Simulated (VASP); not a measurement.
Energy against volume of NbC (rock salt). Calculation: AM05 GGA, VASP's PBE PAW potentials (set 64) (plane waves; VASP 6.6.1). Run with 520 eV cut-off, 14×14×14 Γ-centred mesh, first-order Methfessel-Paxton smearing of 0.10 eV, potentials Nb_sv C.

| V (Å³/atom) | E (eV/atom) |
|---|---|
| 10.290 | -10.66031 |
| 10.619 | -10.69417 |
| 10.947 | -10.70480 |
| 11.276 | -10.69555 |

Task: Fit these four points and predict the energy of the run at 11.604 Å³/atom.

Result: A cubic in V^(−2/3), the third-order Birch-Murnaghan form, passes through the four points with V0 = 10.95 Å³/atom and B0 = 322 GPa, and gives -10.6693 eV/atom there. The run gave -10.6693 eV/atom, -0.0 meV/atom from the fit; all five points give B0 = 322 GPa.

The compound is NbC in the rock salt structure. It was relaxed first.
